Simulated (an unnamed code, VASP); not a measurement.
# Al: VASP beside the unnamed code

Aim: how closely do two programs agree when they are given the same cell, functional and k mesh? The structure shown is the start of the unnamed-code relaxation below; VASP solves that cell, so the two are compared at the walk's first step.

Program: the unnamed code. Level of theory: plane waves, with VASP 6.6.1 beside it; PBEsol. Results are calculated unless marked as measured.

## (1) Starting point

The cell holds 3 atoms: 3 Al. Its edges and angles: a = 2.857 Å, b = 2.857 Å, c = 31.880 Å, α = 90.0°, β = 90.0°, γ = 90.0°. It derives from Al. Vacuum lies along c. The height across the vacuum is the one that the program set for its solve, not the one typed.

## (2) the unnamed code: relaxation, PBEsol

The unnamed code runs on its PAW soft_1 files.

The two programs are compared at the cell with which this relaxation starts, whose forces are those of its first step.

Input file input.yaml:

```yaml
crystal:
  lattice:
    - [2.02, 2.02, 0.0]
    - [-2.02, 2.02, 0.0]
    - [0.0, 0.0, 17.04]
  atoms:
    - { symbol: Al, position: [0.0, 0.0, 0.381455] }
    - { symbol: Al, position: [0.5, 0.5, 0.5] }
    - { symbol: Al, position: [0.0, 0.0, 0.618545] }
  periodic: [true, true, false]
kpoints:
  mp_grid: { grid: [14, 14, 1] }
hamiltonian:
  xc: pbesol
  pseudopotentials: { kind: paw, paw: { folder: soft_1 }, xc_functional: pbe }
scf:
  occupations: { method: gaussian, width: 0.1 }
output:
  forces: true
  stress: true
  eigenvalues: true
relax:
  adjacent_minimum: "off"
  f_tol: 0.005
  max_steps: 80
  cell: { stress_2d_tol: 0.02 }
```

Run with:

```console
dft run input.yaml --threads 4 --pin off --max-ram 16384MiB --backend cpu --events-out ev --progress --plain --runs-dir out
```

Numbers of over 12 decimals in the logs are rounded to 6 here.

The log of the run:

```text
Warning: crystal.periodic: the lattice vector that does not repeat stood 0.000° off the slab's normal, 17.040 Å along it as the deck builds it. The run solves the slab on a vector along the normal, 31.880 Å long, with every atom where it was (on the deck's vector they left 13.00 Å outside them, and the widest stretch free of ions among them is 2.02 Å). A fractional position that the run reports is one of the run's ce [...]
crystal.periodic: the lattice vector that does not repeat stood 0.000° off the slab's normal, 17.040 Å along it as the deck builds it. The run solves the slab on a vector along the normal, 31.880 Å long, with every atom where it was (on the deck's vector they left 13.00 Å outside them, and the widest stretch free of ions among them is 2.02 Å). A fractional position that the run reports is one of the run's cell, which [...]
Engine: dft, aarch64-unknown-linux-gnu
Pseudopotentials: kind: paw
Pseudopotential: Al, paw, valence charge 3, recommended cutoff 420 eV (normal), soft_1/Al.paw
Functional definition: PBEsol
  exchange = pbesol_x
  correlation = pbesol_c
Crystal: 3 atoms, lattice volume = 260.167 Å³
Basis set: ecut = 420 eV, 5087 PW (Γ), exchange–correlation on 40×40×432 points (8 copies of the dense FFT grid, shifted against one another)
Bands: 9, of which v1, the nominal top of the filled ones, is band 5 counted from 1 (4 counted from 0)
Symmetry: 16 space group operations
Space group: P4/mmm (ITA 123), of the structure as read, at distance tolerance 6.4e-5 Å
k-points: 36 of 196
Non-local potential: Al, projectors of the file, l = 0: 2, l = 1: 2, l = 2: 1
PAW form: soft (Blöchl's): semilocal exchange-correlation on the pseudo side does not see the compensation charge
PAW frozen core: Al, regenerated for the run's functional, and the local potential with it (the file was generated under x = pbe(κ = 0.804, μ = 0.219515), c = pbe(β = 0.066725))
PAW one-centre angular grid: Al, 110 points (default); XC on 64 Gauss nodes
Initial density: superposition of atomic densities (neutral atoms: chi_scale 0, normalization atom)
Initial wavefunctions: pseudopotential atomic-orbital guess
Functional: x = pbesol(κ = 0.804, μ = 0.123457), c = pbesol(β = 0.046)
SCF iter   1: F=—  HF=-1573.039951 eV  |F-HF|=—  |Δ(HF+E_count)|=         —  Δρ=1.30e-2  dr2=3.02e0  ethr=3.10e-3  ⟨swp⟩=11.7  Hψ=4153  notcnv=0
preconditioner: auto → LDOS  [metal: Δε(μ)=0.038 eV  Ē_g=7.143 eV  σ=0.100 eV  W_gap=0.21  n_scr=14 (ndim 8)  ℏωp=6.9 eV  f_vac=0.683  D(μ)=1.94/eV (n_scr^D=10)  β→1.0]
SCF iter   2: F=—  HF=-1572.535820 eV  |F-HF|=—  |Δ(HF+E_count)|=   5.04e-1  Δρ=6.58e-3  dr2=1.64e-1  ethr=3.10e-3  ⟨swp⟩=4.3  Hψ=1031  notcnv=0  defer=9
SCF iter   3: F=—  HF=-1572.521414 eV  |F-HF|=—  |Δ(HF+E_count)|=   1.44e-2  Δρ=9.33e-4  dr2=1.42e-2  ethr=1.82e-3  ⟨swp⟩=3.7  Hψ=861  notcnv=0  defer=10
SCF iter   4: F=—  HF=-1572.520072 eV  |F-HF|=—  |Δ(HF+E_count)|=   1.34e-3  Δρ=1.96e-4  dr2=1.04e-3  ethr=1.57e-4  ⟨swp⟩=2.3  Hψ=483  notcnv=0  defer=10
[...]
SCF iter   1: F=—  HF=-1572.624464 eV  |F-HF|=—  |Δ(HF+E_count)|=         —  Δρ=2.65e-4  dr2=1.89e-3  ethr=2.10e-5  ⟨swp⟩=2.5  Hψ=3697  notcnv=0
preconditioner: auto → LDOS  [metal: Δε(μ)=0.016 eV  Ē_g=7.000 eV  σ=0.100 eV  W_gap=0.09  n_scr=14 (ndim 8)  ℏωp=7.2 eV  f_vac=0.698  D(μ)=1.21/eV (n_scr^D=8)  β→1.0]
SCF iter   2: F=—  HF=-1572.624139 eV  |F-HF|=—  |Δ(HF+E_count)|=   3.25e-4  Δρ=1.85e-4  dr2=3.93e-4  ethr=2.09e-5  ⟨swp⟩=1.9  Hψ=402  notcnv=0
SCF iter   3: F=—  HF=-1572.624126 eV  |F-HF|=—  |Δ(HF+E_count)|=   1.35e-5  Δρ=1.86e-5  dr2=3.38e-6  ethr=4.37e-6  ⟨swp⟩=1.9  Hψ=401  notcnv=0
SCF iter   4: F=—  HF=-1572.624136 eV  |F-HF|=—  |Δ(HF+E_count)|=   9.98e-6  Δρ=3.64e-6  dr2=8.36e-8  ethr=3.33e-9  ⟨swp⟩=11.9  Hψ=2577  notcnv=0
iter 5 did not close the SCF: its close was put off until two iterations running show no level that it waits for move by more than its bar (scf_convergence_deferred on its scf_iter line)
SCF iter   5: F=-1572.624136 eV  HF=-1572.624136 eV  |F-HF|=1.77e-8  |Δ(HF+E_count)|=   7.26e-9  Δρ=1.25e-6  dr2=6.37e-9  ethr=9.29e-10  ⟨swp⟩=3.0  Hψ=1242  notcnv=0
SCF iter   6: F=-1572.624136 eV  HF=-1572.624136 eV  |F-HF|=2.05e-9  |Δ(HF+E_count)|=   1.78e-8  Δρ=2.36e-7  dr2=2.04e-10  ethr=7.08e-11  ⟨swp⟩=2.9  Hψ=1413  notcnv=0
SCF 4 converged in 6 iterations: F = -1572.624136 eV  dr2 = 2.04e-10
relax step   4: F+E_penalty+E_count = -1572.62413556 eV  Δ(F+E_penalty+E_count) = -1.525e-3 eV  max|allowed force component| = 2.866e-3 eV/Å  Δτ_max = 0.0051 Å  P = -0.021 N/m  Ω = 241.774 Å³  energy of the carried Pulay correction = +6.348e-4 eV  fix = [c, alpha, beta]  reactions: c +0.000 N/m  (6 SCF iters, dr2 threshold 3.00e-7 eV, accepted)
[...]
relax step   5: F+E_penalty+E_count = -1572.62414162 eV  Δ(F+E_penalty+E_count) = -6.056e-6 eV  max|allowed force component| = 2.167e-3 eV/Å  Δτ_max = 0.0014 Å  P = +0.006 N/m  Ω = 241.672 Å³  energy of the carried Pulay correction = +6.384e-4 eV  fix = [c, alpha, beta]  reactions: c +0.000 N/m  (8 SCF iters, dr2 threshold 5.44e-10 eV, accepted)
[...]
relax step   6: F+E_penalty+E_count = -1572.62379181 eV  Δ(F+E_penalty+E_count) = +3.498e-4 eV  max|allowed force component| = 2.112e-3 eV/Å  Δτ_max = 0.0000 Å  P = -0.008 N/m  Ω = 241.672 Å³  fix = [c, alpha, beta]  reactions: c +0.000 N/m  stress off target by 8.43e-3 N/m on what of the cell is left free  SCF on the basis re-selected at this cell (its energy is not comparable with the rows above)  (6 SCF iters)
basis re-selected at this cell: Δ(F+E_penalty+E_count) = +3.498e-4 eV, ΔP = -0.014 N/m vs the last step (what re-selecting the basis moved, of the pressure what is left beyond the Pulay correction that the steps carried, after the strain that the cell walked since its last selection, with what the two solves' SCF thresholds leave and, on support functions, any second-order correction that the steps lacked; it is no m [...]
SCF converged after 6 iterations
Free energy (F): -1572.623792 eV
Harris-Foulkes:  -1572.623792 eV  (|F-HF|=5.91e-12)
Internal energy: -1572.617931 eV  (E = F + TS)
E sigma→0 (E₀):  -1572.620861 eV
Entropy (-TS):   -0.005861 eV (-1.954 meV/atom)
Fermi energy:    -4.327744 eV
--- Per-component energies (eV) ---
  E_band       = -75.025282
  E_kinetic    = 64.852818
  E_local      = -5656.777843  (includes V_loc(G=0)·N_el)
  E_nonlocal   = 31.204381
  E_hartree    = 2790.794024
  E_xc         = -110.250839
  E_vxc        = -85.402768  (∫ρ·V_xc dr)
  E_paw        = -1370.258399  (= ΣΔE_a)
  E_vpaw       = -10.489891  (= ΣTr[D̂ρ^β])
  E_aug_tail   = -0.000008  (compensation charges beyond the density's cutoff)
  E_ewald      = 2677.760517
  E_core_change = 0.057417  (= ΣΔE_core)
  E_smearing   = -0.005861  (= −TS)
  E_closure    = -0.000000  (closes the sum)
  Σ components = -1572.623792   (vs F -1572.623792, Δ=0.00e0)
--- Forces (eV/Å), atoms counted from 1 ---
  atom   1  Al     0.00000000     0.00000000     0.00211215
  atom   2  Al     0.00000000     0.00000000     0.00000000
  atom   3  Al     0.00000000     0.00000000    -0.00211215
  max |Σ_I F_I| component: 3.45e-31 eV/Å
--- 2D stress c σ (N/m, compression-positive) ---
       -0.008429      -0.000000       0.000000
        0.000000      -0.008429       0.000000
        0.000000       0.000000       0.000000
  P = ½ c Tr σ = -0.0084 N/m
--- Band table (eV; the first three rows and the last of 36) ---
  k-point 0: bands = ["-14.9023", "-12.7823", "-9.5534", "-6.5348", "-2.7053", "-0.6337 (-0.6365°)", "0.0670 (-0.0298°)", "0.6130", "1.1576"]
  k-point 1: bands = ["-14.8033", "-12.6843", "-9.4558", "-6.4420", "-2.6143", "-0.5350 (-0.5378°)", "0.1616 (0.0687°)", "0.6956", "0.7120"]
  k-point 2: bands = ["-14.5067", "-12.3907", "-9.1636", "-6.1638", "-2.3772", "-1.3229 (-1.3229°)", "-0.2462 (-0.2487°)", "0.4709", "0.5568"]
  k-point 35: bands = ["-6.2122", "-6.2122", "-4.8269", "-4.3868", "-4.2626", "-4.2626", "-2.7554", "-2.1864", "-1.2703"]
  ° read free of the cell's end (the report's vacuum.weakly_bound_levels)
--- Relaxed structure (5 steps of the walk, 5 accepted, 1 SCFs on fresh bases) ---
  F+E_penalty+E_count = -1572.62379181 eV   max|allowed force component| = 2.112e-3 eV/Å   (the final SCF, on the basis selected at the relaxed cell)
  cell:  # Å, volume = 241.6718 Å³
    - [1.946878, 1.946878, 0.0]
    - [-1.946878, 1.946878, 0.0]
    - [0.0, 0.0, 31.8800272]
  atoms:
    - { symbol: Al, position: [0, 0, 0.201807] }
    - { symbol: Al, position: [0.5, 0.5, 0.267252] }
    - { symbol: Al, position: [0, 0, 0.332697] }
```

Wall time 12 s (4 threads of Arm Neoverse V2, shared host); peak memory 0.52 GiB.

The column dr2 measures how far the density is from self-consistency, as an energy; F and HF (Harris–Foulkes) agree once it is small.

## (3) VASP: single point, PBEsol, start cell, pair 1

The same cell, functional, mesh and smearing now go to VASP, with its own data sets.

Lines of VASP's logs that name or quote its potential files are left out.

Input file INCAR:

```
SYSTEM = Al
PREC = Accurate
ENCUT = 400
EDIFF = 1E-06
NELM = 120
ISMEAR = 0
SIGMA = 0.1
LREAL = .FALSE.
ALGO = Normal
GGA = PS
NBANDS = 10
LORBIT = 11
LWAVE = .FALSE.
LCHARG = .FALSE.
ISIF = 2
LDIPOL = .TRUE.
IDIPOL = 3
DIPOL = 0.5 0.5 0.267
LVHAR = .TRUE.
LASPH = .TRUE.
GGA_COMPAT = .FALSE.
NELMDL = -8
KPAR = 2
```

Input file POSCAR:

```
Al
1.0
    2.0200000000      2.0200000000      0.0000000000
   -2.0200000000      2.0200000000      0.0000000000
    0.0000000000      0.0000000000     31.8800270000
Al
3
Direct
    0.0000000000      0.0000000000      0.2038891937
    0.5000000000      0.5000000000      0.2672519694
    0.0000000000      0.0000000000      0.3306147451
```

Input file KPOINTS:

```
Automatic mesh
0
Gamma
14 14 1
0 0 0
```

PAW data sets: Al (PBE family, release 64).

Run with:

```console
mpirun -np 2 vasp_std
```

The log of the run:

```text
[banner, memory and clock lines left out]
running    2 mpi-ranks, on    1 nodes
 distrk:  each k-point on    1 cores,    2 groups
 distr:  one band on    1 cores,    1 groups

 POSCAR found type information on POSCAR Al
 POSCAR found :  1 types and       3 ions
|                                                                             |
|               ----> ADVICE to this user running VASP <----                  |
|                                                                             |
|     You enforced a specific xc type in the INCAR file but a different       |
|     [... a line on the potential file left out ...]
|     I HOPE YOU KNOW WHAT YOU ARE DOING!                                     |
|                                                                             |

 LDA part: xc-table for (Slater+PW92), standard interpolation
 POSCAR, INCAR and KPOINTS ok, starting setup
 FFT: planning ... GRIDC
 FFT: planning ... GRID_SOFT
 FFT: planning ... GRID
 WAVECAR not read
 entering main loop
       N       E                     dE             d eps       ncg     rms          rms(c)
DAV:   1     0.240449491772E+02    0.24045E+02   -0.23551E+03   720   0.442E+02
DAV:   2    -0.107968625112E+02   -0.34842E+02   -0.31847E+02  1170   0.828E+01
DAV:   3    -0.116397985345E+02   -0.84294E+00   -0.81824E+00   960   0.149E+01
DAV:   4    -0.116616709215E+02   -0.21872E-01   -0.21859E-01  1062   0.307E+00
DAV:   5    -0.116625526242E+02   -0.88170E-03   -0.88167E-03  1068   0.545E-01
DAV:   6    -0.116626019253E+02   -0.49301E-04   -0.49300E-04  1138   0.115E-01
DAV:   7    -0.116626042426E+02   -0.23173E-05   -0.23175E-05  1126   0.215E-02
DAV:   8    -0.116626043985E+02   -0.15593E-06   -0.15590E-06   890   0.474E-03    0.261E+00
DAV:   9    -0.112075623913E+02    0.45504E+00   -0.16747E+00   778   0.422E+00    0.133E+00
DAV:  10    -0.111640803383E+02    0.43482E-01   -0.86412E-02   902   0.139E+00    0.568E-01
DAV:  11    -0.111497411563E+02    0.14339E-01   -0.19906E-02   902   0.606E-01    0.186E-01
DAV:  12    -0.111480578339E+02    0.16833E-02   -0.34561E-03   922   0.267E-01    0.906E-02
DAV:  13    -0.111484768824E+02   -0.41905E-03   -0.32165E-04   812   0.100E-01    0.462E-02
DAV:  14    -0.111488689004E+02   -0.39202E-03   -0.67717E-04   786   0.980E-02    0.262E-02
[...]
DAV:  18    -0.111504531257E+02   -0.10628E-03   -0.92248E-06   848   0.978E-03    0.439E-03
DAV:  19    -0.111504659096E+02   -0.12784E-04   -0.39194E-07   716   0.287E-03    0.818E-04
DAV:  20    -0.111504896767E+02   -0.23767E-04   -0.12140E-06   736   0.289E-03    0.118E-03
DAV:  21    -0.111504966685E+02   -0.69918E-05   -0.33300E-07   754   0.145E-03    0.801E-04
DAV:  22    -0.111505020061E+02   -0.53377E-05   -0.26639E-07   680   0.123E-03    0.155E-04
DAV:  23    -0.111505032900E+02   -0.12838E-05   -0.12405E-08   688   0.384E-04    0.111E-04
DAV:  24    -0.111505044766E+02   -0.11866E-05   -0.15487E-08   626   0.355E-04    0.392E-05
DAV:  25    -0.111505046973E+02   -0.22070E-06   -0.18446E-09   596   0.148E-04
   1 F= -.11150505E+02 E0= -.11147329E+02  d E =-.635118E-02
```

From OUTCAR (step 3):

```text
ion  position               nearest neighbor table
   1  0.000  0.000  0.204-   2 2.86   2 2.86   2 2.86   2 2.86
   2  0.500  0.500  0.267-   1 2.86   3 2.86   1 2.86   3 2.86   1 2.86   3 2.86   1 2.86   3 2.86

  LATTYP: Found a simple tetragonal cell.
 ALAT       =     2.8567113960
 C/A-ratio  =    11.1596946911

 Subroutine GETGRP returns: Found 16 space group operations
 (whereof  8 operations were pure point group operations)

The static configuration has the point symmetry C_4v.
 The point group associated with its full space group is D_4h.

 Found     36 irreducible k-points:

   k-points           NKPTS =     36   k-points in BZ     NKDIM =     36   number of bands    NBANDS=     10

   dimension x,y,z NGX =    20 NGY =   20 NGZ =  210
   dimension x,y,z NGXF=    40 NGYF=   40 NGZF=  420

   ENCUT  =  400.0 eV  29.40 Ry    5.42 a.u.   4.66  4.66 51.99*2*pi/ulx,y,z

   NELECT =       9.0000    total number of electrons

 k-points in reciprocal lattice and weights: Automatic mesh
   0.00000000  0.00000000  0.00000000       0.005
   0.07142857  0.00000000  0.00000000       0.020
   0.14285714  0.00000000  0.00000000       0.020
   0.21428571  0.00000000  0.00000000       0.020
   0.28571429  0.00000000  0.00000000       0.020
   0.35714286  0.00000000  0.00000000       0.020
   0.42857143  0.00000000  0.00000000       0.020
   0.50000000  0.00000000  0.00000000       0.010
   0.07142857  0.07142857  0.00000000       0.020
[...]
0.50000000  0.42857143  0.00000000       0.020
   0.50000000  0.50000000  0.00000000       0.005

 dipolmoment           0.000000      0.000000      0.000001 electrons x Angstroem

 average (electrostatic) potential at core
       1 -82.3259       2 -82.4181       3 -82.3259

 E-fermi :  -2.1199

 k-point     1 :       0.0000    0.0000    0.0000
  band No.  band energies     occupation
      1     -12.4265      2.00000
      2     -10.1579      2.00000
      3      -6.7951      2.00000
      4      -3.8075      2.00000
      5       0.0429      0.00000
      6       1.8754      0.00000
      7       2.3669      0.00000
      8       2.7014      0.00000
      9       2.7642      0.00000
    ...

 k-point     2 :       0.0714    0.0000    0.0000
  band No.  band energies     occupation
      1     -12.3344      2.00000
      2     -10.0669      2.00000
      3      -6.7046      2.00000
      4      -3.7216      2.00000
      5       0.1255      0.00000
      6       1.9678      0.00000
      7       2.1921      0.00000
      8       2.4644      0.00000
      9       2.7982      0.00000
    ...

 k-point     3 :       0.1429    0.0000    0.0000
  band No.  band energies     occupation
      1     -12.0586      2.00000
      2      -9.7941      2.00000
      3      -6.4338      2.00000
      4      -3.4646      2.00000
      5       0.0783      0.00000
      6       0.5387      0.00000
      7       2.2272      0.00000
      8       2.3508      0.00000
      9       2.7420      0.00000
    ...

  Total       -2.1498471     -2.1498471      0.5572856      0.0000000      0.0000000      0.0000000
  in kB      -13.2393525    -13.2393525      3.4319190      0.0000000      0.0000000      0.0000000
  external PRESSURE =      -7.6822620 kB  Pullay stress =       0.0000000 kB

  energy-cutoff  :      400.00
  volume of cell :      260.17
      direct lattice vectors                 reciprocal lattice vectors
     2.020000000  2.020000000  0.000000000     0.247524752  0.247524752  0.000000000
    -2.020000000  2.020000000  0.000000000    -0.247524752  0.247524752  0.000000000
     0.000000000  0.000000000 31.880027000     0.000000000  0.000000000  0.031367602

 POSITION                                       TOTAL-FORCE (eV/Angst)
 -----------------------------------------------------------------------------------
      0.00000      0.00000      6.49999         0.000000      0.000000     -0.139905
      0.00000      2.02000      8.52000         0.000000      0.000000      0.000000
      0.00000      0.00000     10.54001        -0.000000     -0.000000      0.139905
 -----------------------------------------------------------------------------------
    total drift:                                0.000000     -0.000000     -0.000001

  FREE ENERGIE OF THE ION-ELECTRON SYSTEM (eV)
  ---------------------------------------------------
  free  energy   TOTEN  =       -11.1505046973 eV

  energy  without entropy=      -11.1441535158  energy(sigma->0) =      -11.14732911

 vacuum level on the upper side and lower side of the slab         2.412         2.412

 total charge
# of ion       s       p       d       tot
------------------------------------------
    1        0.473   0.293   0.000   0.766
    2        0.421   0.345   0.000   0.766
    3        0.473   0.293   0.000   0.766
--------------------------------------------------
tot          1.368   0.930   0.000   2.299

[... 3 further parts left out ...]
```

This run has no spin polarisation. Its electron count is odd, so without a moment it is a metal by construction.

## (4) Differences

Known differences besides the potentials themselves: the unnamed code cuts the interaction across the vacuum, VASP repeats the sheet with a dipole correction (LDIPOL); the cutoff is 420 eV in the unnamed code and 400 eV in VASP; the unnamed code makes its cores anew for this functional, VASP keeps those of its PBE data sets. Total energies have different zeros and are not compared.

Forces (eV/Å; atoms numbered as in POSCAR):

```
atom       unnamed x, y, z          VASP x, y, z
 Al1  0.000, 0.000, -0.135  0.000, 0.000, -0.140
 Al2   0.000, 0.000, 0.000   0.000, 0.000, 0.000
 Al3   0.000, 0.000, 0.135   0.000, 0.000, 0.140
```

The forces differ by 2.2 meV/Å r.m.s., which is 3.4 % of the r.m.s. force of 0.066 eV/Å (both taken over all components). Where the cell holds vacuum, a pressure given here is an average over it and none of the material.

(Continued in part 2 of 2.)

[Lines on the potential files, build, host, timing and source positions are cut from VASP's logs without a mark.]

[Logs are printed without paths, hosts, clocks, repeated set-up lines and the standing remarks that a program may print on its own settings, such as how far it seeks lower states.]

[Hosts, paths, dates, database ids (printed as entryN), source tags and the programs' standing remarks are cut or masked in the printed files.]

[VASP runs that did not converge can be left out without a line of their own.]
